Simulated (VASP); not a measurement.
```xyz
4
Lattice="1.6436 0.9489 6.2721 -1.6436 0.9489 6.2721 0.0000 -1.8978 6.2721" Properties=species:S:1:pos:R:3 pbc="T T T"
In     0.0000     0.0000     9.4081
Ag     0.0000     0.0000    18.8162
O      0.0000     0.0000    16.7570
O      0.0000     0.0000     2.0593
```

These are PBEsol GGA, VASP's PBE PAW potentials (set 64) (plane waves; VASP) values and carry that method's errors. Settings: 520 eV cut-off, 9×9×9 Γ-centred mesh, tetrahedra with Blöchl corrections, potentials In_d Ag O.

Q: Predict the energy per atom (σ→0).

A: 
```yaml
energy per atom (σ→0): -5.250 eV/atom
```

The absolute energy has meaning only against runs of the same code, potentials and settings.

The structure comes from a computed database's InAgO2 entry (R-3m); how it stands against other phases isn't given here. It was relaxed first.
